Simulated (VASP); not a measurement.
Data:

```
CELL_PARAMETERS angstrom
      2.93008     0.00000     0.00000
      0.00000     2.93008     0.00000
      0.00000     0.00000     2.93008
ATOMIC_POSITIONS crystal
  Zn 0.50000 0.50000 0.50000
  Cu 0.00000 0.00000 0.00000
```

These are PBE GGA, VASP's PBE PAW potentials (set 64) (plane waves; VASP) values and carry that method's errors. Run with 500 eV cut-off, 12×12×12 Γ-centred mesh, first-order Methfessel-Paxton smearing of 0.10 eV, potentials Zn Cu.

The starting cell is already compressed, with a pressure of about 5 GPa. Energy and stress use the plane-wave basis of the starting cell.

The ions, cell shape and volume at an external pressure of 10.0 GPa are relaxed. What does this cell relax into?

```
CELL_PARAMETERS angstrom
      2.89746     0.00000     0.00000
      0.00000     2.89746     0.00000
      0.00000     0.00000     2.89746
ATOMIC_POSITIONS crystal
  Zn 0.50000 0.50000 0.50000
  Cu 0.00000 0.00000 0.00000
```
Space group Pm-3m (221), at a tolerance of 0.03 Å.

How do energy and volume change from the first to the last step?

The energy (σ→0) changes by +19.2 meV/atom and the volume by -3.3 %, in 3 ionic steps.

The compound is CuZn in the CsCl type structure. This run relaxes it under an external pressure of 10 GPa. Symmetry was kept, so distortions that lower it aren't found. The electron count is odd and the run is not spin-polarised, which forces a metal.
